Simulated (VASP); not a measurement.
A cell of HfB₂ (AlB2 type) near equilibrium:

```xyz
3
Lattice="1.5707 -2.7205 0.0000 1.5707 2.7205 0.0000 0.0000 0.0000 3.4914" Properties=species:S:1:pos:R:3 pbc="T T T"
Hf     1.5707     2.7205     0.0000
B      1.5707     0.9068     1.7457
B      1.5707    -0.9068     1.7457
```

Calculation: PBE GGA, VASP's PBE PAW potentials (set 64) (plane waves; VASP).

```csv
run,ΔE (meV/atom),σxx,σyy,σzz,"largest shear component, with its sign (GPa)",largest force (eV/Å)
as it is,0.0,0.00,0.00,-0.06,0.00,0.000
after one change,3.8,-6.80,-1.88,-5.58,0.00,0.002
```
Stress is in GPa, positive when the cell is compressed.

Question: What was changed between the two runs?
(A) biaxial strain of +1.0 % in the xz plane
(B) biaxial strain of -4.0 % in the xy plane
(C) atom 2 (B) moved by -0.025 Å along z
(D) isotropic strain of +1.5 %

Answer: A, biaxial strain of +1.0 % in the xz plane

The compound is HfB2 in the AlB2 type structure.
